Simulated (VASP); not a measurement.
Input:

```
CELL_PARAMETERS angstrom
      5.80815     0.00000     0.00000
     -2.90408     5.03001     0.00000
      0.00000     0.00000    24.51022
ATOMIC_POSITIONS crystal
  Sc 0.00000 0.00000 0.35489
  Sc 0.33333 0.66667 0.45163
  Sc 0.66667 0.33333 0.54837
  Sc 0.00000 0.00000 0.64511
  Al 0.50000 0.50000 0.35489
  Al 0.50000 0.00000 0.35489
  Al 0.00000 0.50000 0.35489
  Al 0.83333 0.16667 0.45163
  Al 0.83333 0.66667 0.45163
  Al 0.33333 0.16667 0.45163
  Al 0.16667 0.83333 0.54837
  Al 0.16667 0.33333 0.54837
  Al 0.66667 0.83333 0.54837
  Al 0.50000 0.50000 0.64511
  Al 0.50000 0.00000 0.64511
  Al 0.00000 0.50000 0.64511
```

Calculation: PBE GGA, VASP's PBE PAW potentials (set 64) (plane waves; VASP 6.6.1). Run with PREC = Normal, EDIFF = 1E-5, 400 eV cut-off, 6×6×1 Γ-centred mesh, first-order Methfessel-Paxton smearing of 0.10 eV, potentials Sc_sv Al.

### Question
The ions are relaxed. Which structure does the run end with?

### Answer

```
CELL_PARAMETERS angstrom
      5.80815     0.00000     0.00000
     -2.90408     5.03001     0.00000
      0.00000     0.00000    24.51022
ATOMIC_POSITIONS crystal
  Sc 0.00000 0.00000 0.35541
  Sc 0.33333 0.66667 0.45348
  Sc 0.66667 0.33333 0.54652
  Sc 0.00000 0.00000 0.64459
  Al 0.50146 0.49854 0.34918
  Al 0.50146 0.00293 0.34918
  Al 0.99707 0.49854 0.34918
  Al 0.83068 0.16932 0.44961
  Al 0.83068 0.66136 0.44961
  Al 0.33864 0.16932 0.44961
  Al 0.16932 0.83068 0.55039
  Al 0.16932 0.33864 0.55039
  Al 0.66136 0.83068 0.55039
  Al 0.49854 0.50146 0.65082
  Al 0.49854 0.99707 0.65082
  Al 0.00293 0.50146 0.65082
```

### Question
How much energy does the relaxation gain?

### Answer
The energy (σ→0) changes by -14.5 meV/atom, in 9 ionic steps.

The cell is a thin slab with vacuum, built from Al3Sc (L1_2): (111) face.
